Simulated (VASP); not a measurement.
All values below come from vdW-DF2, VASP's PBE PAW potentials (set 64) (plane waves; VASP 6.6.1).

A VASP calculation is set up with these files.

INCAR:
```
! general
SYSTEM  =SnS2
PREC    =Accurate
ENCUT   =520   ! plane-wave cut-off (eV)
LREAL   =.False.   ! projection in real space or not
LASPH   =.True.

! electronic loop
EDIFF   =1E-7
NELM    =100   ! most electronic steps
ALGO    =Normal   ! blocked Davidson
LMAXMIX =4   ! l cut-off of mixed one-centre charges

! smearing
ISMEAR  =-5   ! tetrahedra, Bloechl

! functional
GGA     =ML
LUSE_VDW=.True.
AGGAC   =0.0
ZAB_VDW =-1.8867

! ions
ISIF    =2

! output
LWAVE   =.False.
LCHARG  =.True.
LORBIT  =11
NEDOS   =601

! other
LEFG    =.True.
```

KPOINTS:
```
Automatic mesh
0
Gamma
8 8 4
0 0 0
```

File POSCAR:
```
SnS2
1
    1.9161636681    -3.3188931472     0.0000000000
    1.9161636681     3.3188931472     0.0000000000
    0.0000000000     0.0000000000     6.0029197050
Sn S
1 2
Direct
  0.0000000000   0.0000000000   0.0000000000
  0.3333330000   0.6666670000   0.2499200942
  0.6666670000   0.3333330000   0.7500799058
```

POTCAR, in this order: Sn_d S (PBE.64 set). Program: vasp_std.

Task: Estimate the energy per atom (σ→0).

Result: 
```json
{
  "energy per atom (σ→0)": "-2.019 eV/atom"
}
```

File OSZICAR:
```
...
DAV:   9    -0.605682210802E+01   -0.69715E-03   -0.53469E-03  1485   0.619E-01    0.135E-01
DAV:  10    -0.605680220011E+01    0.19908E-04   -0.50349E-04  1522   0.194E-01    0.734E-02
DAV:  11    -0.605684618924E+01   -0.43989E-04   -0.97104E-05  1458   0.916E-02    0.438E-02
DAV:  12    -0.605684299121E+01    0.31980E-05   -0.48284E-06  1576   0.183E-02    0.131E-02
DAV:  13    -0.605684445580E+01   -0.14646E-05   -0.38267E-06  1325   0.206E-02    0.230E-03
DAV:  14    -0.605684456532E+01   -0.10952E-06   -0.12219E-07  1130   0.272E-03    0.148E-03
DAV:  15    -0.605684448785E+01    0.77467E-07   -0.19687E-08   693   0.155E-03
   1 F= -.60568445E+01 E0= -.60568445E+01  d E =0.000000E+00
```

The compound is SnS2 in the 1T layered structure. It was relaxed first, which changed the volume by +12 %.
